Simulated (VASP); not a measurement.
```
CELL_PARAMETERS angstrom
      1.56509    -2.71082     0.02033
      1.56509     2.71082    -0.02033
      0.00000    -0.03759     5.01173
ATOMIC_POSITIONS crystal
  Al 0.66621 0.33379 0.50012
  Al 0.33284 0.66716 0.00012
  N  0.66716 0.33284 0.88188
  N  0.33378 0.66622 0.38188
```

The numbers are results of PBE GGA, VASP's PBE PAW potentials (set 64) (plane waves; VASP), not measurements. Settings: 600 eV cut-off, 8×8×4 Γ-centred mesh, Gaussian smearing of 0.050 eV, potentials Al N.

Estimate the energy per atom (σ→0).

```json
{
  "energy per atom (σ→0)": "-7.445 eV/atom"
}
```

Only differences to runs with the same potentials and settings are physical.

The compound is AlN in the wurtzite structure. This cell was strained or had an atom moved on purpose. Symmetry was kept, so distortions that lower it aren't found.
